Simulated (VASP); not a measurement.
Computed with PBE GGA, VASP's PBE PAW potentials (set 64) (plane waves; VASP).

VASP ran on this input.

### KPOINTS
```
Automatic mesh
0
Gamma
11 11 6
0 0 0
```

### POSCAR
```
Tm
1
    1.7228200000    -3.1496580000     0.0000000000
    1.7228200000     3.1496580000     0.0000000000
    0.0000000000     0.0000000000     5.5545180000
Tm
2
Direct
  0.3333330000   0.6666670000   0.2500000000
  0.6723880000   0.3390540000   0.7500000000
```

### INCAR
```
SYSTEM = Tm
PREC = Accurate
ENCUT = 400
EDIFF = 1E-6
NELM = 100
ALGO = Normal
LREAL = .FALSE.
LASPH = .TRUE.
ISMEAR = 1
SIGMA = 0.1
GGA = PE
LMAXMIX = 6
LWAVE = .FALSE.
LCHARG = .FALSE.
ISIF = 2
AMIX = 0.6
BMIX = 1.0
IMIX = 1
```

POTCAR, in this order: Tm_3 (PBE.64 set). Program: vasp_std.

The 4f electrons are frozen in the core of the lanthanide potential, so the 4f levels and their magnetism are missing.

**Question.** What does the run give for the energy per atom (σ→0), largest force, band gap (on the k-mesh)?

**Answer.** 
The energy per atom (σ→0) is -4.468 eV/atom and the band gap (on the k-mesh) is none (metal, semimetal or under 0.01 eV). The largest force is 0.076 eV/Å.

File OSZICAR:
```
...
DAV:   7    -0.893340339831E+01   -0.78446E-02   -0.11313E-02  9819   0.121E+00    0.369E+00
DAV:   8    -0.893530197654E+01   -0.18986E-02   -0.71410E-04  9953   0.335E-01    0.146E+00
DAV:   9    -0.893567522994E+01   -0.37325E-03   -0.10076E-04  9837   0.128E-01    0.580E-01
DAV:  10    -0.893574717106E+01   -0.71941E-04   -0.17258E-05  9594   0.521E-02    0.229E-01
DAV:  11    -0.893576072129E+01   -0.13550E-04   -0.33015E-06  7258   0.231E-02    0.903E-02
DAV:  12    -0.893576315578E+01   -0.24345E-05   -0.52105E-07  3932   0.109E-02    0.358E-02
DAV:  13    -0.893576356125E+01   -0.40547E-06   -0.38988E-07  3762   0.893E-03
   1 F= -.89357636E+01 E0= -.89360251E+01  d E =0.784603E-03
```

The crystal is Tm in a distorted hcp structure. The cell is strained off hexagonal (γ = 122.6°) and was not relaxed at this level, and atoms are displaced from their ideal sites. The run is one of a series of settings (AMIX = 0.6, BMIX = 1.0, IMIX = 1 against the base run), some of them coarse on purpose.
